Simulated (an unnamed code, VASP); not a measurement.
# Cross-check of Al3P7O22 (glassy 30Al2O3-70P2O5 (mol %)) between VASP and the unnamed code, part 2 of 2

Wanted: the spread between two codes on one cell, functional and k mesh. Of the first pair: The structure shown is the start of the unnamed-code relaxation below; VASP solves that cell, so the two are compared at the walk's first step.

VASP 6.6.1 and the unnamed code.

So far. Step 3 (VASP: single point, PBEsol, start cell, pair 1): The run ends at a pressure of 0.07 GPa, with forces up to 5.6 eV/Å.

## 6. VASP: single point, PBEsol, relaxed cell, pair 2

Level of this step: PBEsol; plane waves and PAW (Al, P, O) (VASP).

The same cell, functional, mesh and smearing now go to VASP, with its own data sets.

INCAR reads:

```
SYSTEM = Al3P7O22
PREC = Accurate
ENCUT = 600
EDIFF = 1E-06
NELM = 120
ISMEAR = -1
SIGMA = 0.05
LREAL = Auto
ALGO = Normal
GGA = PS
NBANDS = 448
LORBIT = 11
LWAVE = .FALSE.
LCHARG = .FALSE.
ISIF = 2
LASPH = .TRUE.
GGA_COMPAT = .FALSE.
EFERMI = MIDGAP
NCORE = 4
```

POSCAR reads:

```
Al3P7O22
1.0
   11.8676170000     -0.0283490000     -0.0636730000
   -0.0283490000     11.5905280000      0.3496250000
   -0.0636730000      0.3496250000     11.5278280000
Al P O
12 28 88
Direct
    0.8828400000      0.2126500000      0.7506400000
    0.2255100000      0.6607500000      0.3639000000
    0.9919900000      0.5684200000      0.9885100000
    0.5138300000      0.2380900000      0.8766300000
    0.5193200000      0.2271900000      0.4637700000
    0.6323600000      0.7575400000      0.7785100000
    0.2769500000      0.2599000000      0.2091100000
    0.6001500000      0.6345800000      0.1429600000
    0.8253500000      0.1958400000      0.2210900000
    0.1439500000      0.1578800000      0.7441900000
    0.0735500000      0.3519700000      0.6095700000
    0.2926600000      0.4113700000      0.7597400000
    0.1327700000      0.8726400000      0.1724200000
    0.4943100000      0.8479300000      0.0124300000
    0.2587400000      0.8398600000      0.9498400000
    0.2534300000      0.5764900000      0.9649400000
    0.0482700000      0.3054700000      0.3325900000
    0.8704100000      0.9482100000      0.1279300000
    0.0236600000      0.9055100000      0.7458000000
    0.4196700000      0.8514000000      0.6265000000
    0.3633900000      0.5155600000      0.1914300000
    0.7766200000      0.6011100000      0.3623600000
    0.8504300000      0.3486700000      0.9767600000
    0.7982000000      0.7568000000      0.9866600000
    0.0049400000      0.5490100000      0.2756500000
    0.7916900000      0.9826400000      0.6843600000
    0.0133300000      0.5969200000      0.7056900000
    0.6317800000      0.4897700000      0.9256100000
    0.4049200000      0.4794200000      0.5270300000
    0.5931000000      0.2522000000      0.2102100000
[... 92 atom lines left out ...]
    0.2373400000      0.9885000000      0.4127100000
    0.1620900000      0.7754500000      0.2551100000
    0.9024300000      0.9106000000      0.6775600000
    0.4348900000      0.1654000000      0.7524100000
    0.0146100000      0.2269800000      0.6838200000
    0.9500300000      0.8938000000      0.4120400000
```

KPOINTS reads:

```
Automatic mesh
0
Gamma
1 1 1
0 0 0
```

PAW data sets: Al, P and O (PBE family, release 64).

Run with:

```
> mpirun -np 16 vasp_gam
```

The program printed:

```text
[banner, memory and clock lines left out]
running   16 mpi-ranks, on    1 nodes
[...]
[... a notice as in an earlier step ...]

 LDA part: xc-table for (Slater+PW92), standard interpolation
 POSCAR, INCAR and KPOINTS ok, starting setup
[...]
entering main loop
       N       E                     dE             d eps       ncg     rms          rms(c)
DAV:   1     0.707576828004E+04    0.70758E+04   -0.46145E+05   904   0.175E+03
DAV:   2    -0.493950841980E+03   -0.75697E+04   -0.73282E+04  1096   0.404E+02
DAV:   3    -0.107779134467E+04   -0.58384E+03   -0.57957E+03  1072   0.118E+02
DAV:   4    -0.109027311084E+04   -0.12482E+02   -0.12414E+02  1104   0.183E+01
[...]
DAV:  17    -0.969543277786E+03    0.21377E-05   -0.72295E-05  1096   0.256E-02    0.195E-02
DAV:  18    -0.969543278030E+03   -0.24386E-06   -0.30213E-05  1080   0.119E-02    0.694E-03
DAV:  19    -0.969543277845E+03    0.18523E-06   -0.26415E-06   768   0.343E-03
   1 F= -.96954328E+03 E0= -.96954328E+03  d E =-.210584E-17
```

Hardware: 16 MPI ranks of AMD EPYC 7R43 (Zen 3), shared host.

From OUTCAR (step 6):

```text
  Total       -5.1161337     -5.1672355     -5.1845165     -0.0659665     -0.0765231      0.0911846
  in kB       -5.1742905     -5.2259733     -5.2434507     -0.0667163     -0.0773930      0.0922211
  external PRESSURE =      -5.2145715 kB  Pullay stress =       0.0000000 kB

 POSITION                                       TOTAL-FORCE (eV/Angst)
 -----------------------------------------------------------------------------------
     10.42338      2.70214      8.67138         0.014532     -0.013485      0.022094
      2.63436      7.77928      4.41163        -0.036866      0.013863      0.012859
     11.69350      6.90577     11.53094         0.019149      0.006670      0.022667
[...]
6.39399      3.54488      1.26965        -0.013663      0.004478     -0.044728
      0.43809      4.98051      3.03861        -0.017291      0.009468      0.070808
     10.45828      6.21344      4.11132         0.030365      0.047027     -0.039372
      2.31670      2.19708     10.26652         0.029902      0.024122     -0.007480
      0.11911      6.74372      9.80473         0.001315      0.020722     -0.019434
      8.62311     10.62138      5.25431         0.019149      0.038379      0.000241
      8.57389      6.44296      5.64615        -0.042834      0.057724      0.002563
     10.61856      0.87692      1.69582        -0.015536      0.069009      0.020179
     10.57522      3.47767     10.20741        -0.033684      0.033689      0.031623
      9.57784      1.13868      8.84800         0.012506      0.011339     -0.024467
[...]
-----------------------------------------------------------------------------------
    total drift:                                0.008955     -0.017713     -0.011972

  FREE ENERGIE OF THE ION-ELECTRON SYSTEM (eV)
  ---------------------------------------------------
  free  energy   TOTEN  =      -969.5432778447 eV

  energy  without entropy=     -969.5432778447  energy(sigma->0) =     -969.54327784

[... 1 part as in an earlier step ...]

[... 2 further parts left out ...]
[key lines of the parts left out:]
E-fermi :   4.1742
```

The run ends at a pressure of -0.52 GPa, with forces up to 0.15 eV/Å.

## 7. Side by side

What differs besides the data sets and the points named for the pairs above, as far as they apply: the cutoff is 420 eV in the unnamed code and 600 eV in VASP (PREC = Accurate, projectors in real space). Total energies have different zeros and are not compared.

Compared:

| quantity | unnamed code | VASP | difference |
| --- | --- | --- | --- |
| pressure (GPa) | 0.00 | -0.52 | +0.52 |
| gap on the k mesh (eV) | 4.258 | 4.214 | +0.044 |

Forces on 7 of the 128 atoms, those with the largest forces and the largest differences (eV/Å; atoms numbered as in POSCAR):

| atom | unnamed code x, y, z | VASP x, y, z |
| --- | --- | --- |
| P14 | 0.001, 0.000, -0.002 | -0.024, 0.060, 0.056 |
| P19 | 0.002, 0.002, 0.005 | -0.006, 0.064, -0.094 |
| P24 | 0.002, 0.000, -0.002 | 0.078, -0.012, -0.032 |
| P27 | 0.002, 0.002, 0.000 | 0.076, -0.076, 0.019 |
| P32 | -0.002, 0.000, 0.001 | 0.056, 0.068, -0.089 |
| P35 | -0.001, -0.001, 0.000 | 0.062, 0.047, -0.054 |
| P37 | 0.003, -0.001, 0.003 | -0.071, -0.128, -0.020 |

The forces differ by 33 meV/Å r.m.s., where the r.m.s. force is 0.002 eV/Å in the unnamed code and 0.033 eV/Å in VASP: the atoms lie near their places of rest in the unnamed code, so a percentage would say little (all taken over all components). A gap on the mesh is an upper bound, since the band edges may lie between its points.

## 8. What came out

| Quantity | Value |
| --- | --- |
| r.m.s. force difference (single point, PBEsol, start cell, pair 1) | 3.3 % of the r.m.s. force |
| r.m.s. force difference (single point, PBEsol, relaxed cell, pair 2) | 33 meV/Å |
| difference in pressure (single point, PBEsol, relaxed cell, pair 2) | 0.52 GPa |
| difference in gap on the k mesh (single point, PBEsol, relaxed cell, pair 2) | 0.044 eV |

The r.m.s. force difference is 33 meV/Å (single point, PBEsol, relaxed cell, pair 2), beyond the 12 meV/Å picked in this series as the mark of a large difference. What causes the difference of the single point, PBEsol, start cell, pair 1 pair stays open here. What causes the difference of the single point, PBEsol, relaxed cell, pair 2 pair stays open here. How closely two codes agree says nothing of how well the functional describes the real material.

[Lines on the potential files, build, host, timing and source positions are cut from VASP's logs without a mark.]

[Logs are printed without paths, hosts, clocks, repeated set-up lines and the standing remarks that a program may print on its own settings, such as how far it seeks lower states.]

[Hosts, paths, dates, database ids (printed as entryN), source tags and the programs' standing remarks are cut or masked in the printed files.]

[VASP runs that did not converge can be left out without a line of their own.]
